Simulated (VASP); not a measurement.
These are r2SCAN meta-GGA, VASP's PBE PAW potentials (set 64) (plane waves; VASP) values and carry that method's errors.

VASP ran on this input.

KPOINTS:
```
kpoints
0
G
1 1 1
0 0 0
```

### POSCAR
```
Hg atom
1
   12.0000000000     0.0000000000     0.0000000000
    0.0000000000    12.5000000000     0.0000000000
    0.0000000000     0.0000000000    13.0000000000
Hg
1
Direct
  0.0000000000   0.0000000000   0.0000000000
```

INCAR:
```
LMIXTAU = .TRUE.
LREAL = .FALSE.
ISYM = 0
METAGGA = R2SCAN
LORBIT = 10
PREC = Normal
NELM = 200
LCHARG = .FALSE.
MAGMOM = 0
ENCUT = 520   # plane-wave cut-off (eV)
EDIFF = 1E-6
SYSTEM = Hg atom
ALGO = All   # all-band CG
LMAXMIX = 6   # l cut-off of mixed one-centre charges
ISMEAR = 0   # Gaussian
SIGMA = 0.01   # width (eV)
ISPIN = 2   # spin-polarised
LASPH = .TRUE.   # aspherical one-centre terms
NUPDOWN = 0
LWAVE = .FALSE.
```

POTCAR, in this order: Hg (PBE.64 set). Program: vasp_gam. Read from the step before: WAVECAR.

Output of the run:

File OSZICAR:
```
       N       E                     dE             d eps       ncg     rms           ort
SDA:   1    -0.488994650763E+02   -0.48899E+02    0.00000E+00    10   0.662E-01   0.000E+00
CGA:   2    -0.489094574451E+02   -0.99924E-02   -0.10007E-01    10   0.545E-02   0.634E-04
CGA:   3    -0.489111513042E+02   -0.16939E-02   -0.16899E-02    10   0.753E-03   0.110E-03
CGA:   4    -0.489114750816E+02   -0.32378E-03   -0.31309E-03    10   0.221E-03   0.489E-04
CGA:   5    -0.489115759485E+02   -0.10087E-03   -0.98259E-04    10   0.444E-04   0.416E-05
CGA:   6    -0.489115894301E+02   -0.13482E-04   -0.13422E-04    10   0.968E-05   0.187E-05
CGA:   7    -0.489115920150E+02   -0.25849E-05   -0.32794E-05    10   0.224E-05  -0.108E-06
CGA:   8    -0.489115941473E+02   -0.21323E-05   -0.21403E-05    10   0.328E-06   0.419E-07
 trl   9    -0.489115940045E+02    0.14278E-06    0.63451E-07    10   0.334E-06   0.263E-06
SDA:  10    -0.489115939513E+02    0.19600E-06    0.63451E-07    10   0.166E-06   0.228E-06
   1 F= -.48911594E+02 E0= -.48911594E+02  d E =-.106849E-14  mag=     0.0000
```

### OUTCAR
```
------------------------ aborting loop because EDIFF is reached ----------------------------------------
  FORCE on cell =-STRESS in cart. coord.  units (eV):
  Direction    XX          YY          ZZ          XY          YZ          ZX
  --------------------------------------------------------------------------------------
  Total       -0.0140749     -0.0113797     -0.0155819     -0.0000034      0.0000262      0.0000360
  in kB       -0.0115643     -0.0093499     -0.0128026     -0.0000028      0.0000215      0.0000295
  external PRESSURE =      -0.0112389 kB  Pullay stress =       0.0000000 kB
  volume of cell :     1950.00
      direct lattice vectors                 reciprocal lattice vectors
    12.000000000  0.000000000  0.000000000     0.083333333  0.000000000  0.000000000
     0.000000000 12.500000000  0.000000000     0.000000000  0.080000000  0.000000000
     0.000000000  0.000000000 13.000000000     0.000000000  0.000000000  0.076923077
 POSITION                                       TOTAL-FORCE (eV/Angst)
 -----------------------------------------------------------------------------------
      0.00000      0.00000      0.00000         0.000003      0.000005      0.000002
 -----------------------------------------------------------------------------------
    total drift:                                0.000003      0.000005      0.000002
  FREE ENERGIE OF THE ION-ELECTRON SYSTEM (eV)
  ---------------------------------------------------
  free  energy   TOTEN  =       -48.9115939513 eV

  energy  without entropy=      -48.9115939513  energy(sigma->0) =      -48.91159395

 total charge

# of ion       s       p       d       tot
------------------------------------------
    1        1.079   0.000   9.374  10.453

 magnetization (x)

# of ion       s       p       d       tot
------------------------------------------
    1        0.000  -0.000  -0.000  -0.000
```
(Selected blocks of OUTCAR.)

The atom is in its closed-shell ground state, 5d10 6s2, with no moment.

The cell is a free atom in a box.
